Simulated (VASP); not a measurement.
OSZICAR of a VASP run on InN (wurtzite):

### OSZICAR
```
       N       E                     dE             d eps       ncg     rms          rms(c)
DAV:   1     0.348172493548E+03    0.34817E+03   -0.18410E+04   616   0.231E+03
DAV:   2     0.182433040375E+02   -0.32993E+03   -0.32186E+03   640   0.475E+02
DAV:   3    -0.244644056771E+02   -0.42708E+02   -0.42067E+02   840   0.181E+02
DAV:   4    -0.259113541086E+02   -0.14469E+01   -0.14412E+01   746   0.361E+01
DAV:   5    -0.259636548720E+02   -0.52301E-01   -0.52282E-01   832   0.622E+00    0.146E+01
DAV:   6    -0.212719462683E+02    0.46917E+01   -0.20549E+01  1060   0.610E+01    0.112E+01
DAV:   7    -0.214022468127E+02   -0.13030E+00   -0.23081E+00   636   0.125E+01    0.334E+00
DAV:   8    -0.213696829053E+02    0.32564E-01   -0.22829E-01   970   0.541E+00    0.184E+00
DAV:   9    -0.213605128913E+02    0.91700E-02   -0.54952E-02  1006   0.343E+00    0.429E-01
DAV:  10    -0.213587569096E+02    0.17560E-02   -0.79370E-03   976   0.127E+00    0.206E-01
DAV:  11    -0.213594965232E+02   -0.73961E-03   -0.67775E-03  1038   0.805E-01    0.178E-01
DAV:  12    -0.213591541356E+02    0.34239E-03   -0.17000E-03   948   0.513E-01    0.321E-02
DAV:  13    -0.213591688805E+02   -0.14745E-04   -0.11407E-04   856   0.903E-02    0.109E-02
DAV:  14    -0.213591678372E+02    0.10433E-05   -0.37764E-06   694   0.252E-02    0.941E-03
DAV:  15    -0.213591676891E+02    0.14811E-06   -0.21093E-06   562   0.981E-03
   1 F= -.21359168E+02 E0= -.21358814E+02  d E =-.706445E-03
```

Q: Which electronic solver shows in the log?

A: It is blocked Davidson (ALGO = Normal, or the opening steps of other solvers). The INCAR had ALGO = Normal.

Q: Can the final energy be trusted as converged?

A: Self-consistency was reached. It stopped with EDIFF = 1E-6, NELM = 100 (PBE GGA, plane waves, VASP's PBE PAW potentials (set 64)).

The compound is InN in the wurtzite structure. The cell was not relaxed at this level. The k-mesh is coarse (spacing up to 0.37 per Å, 2π included), so the numbers may not be converged in it.
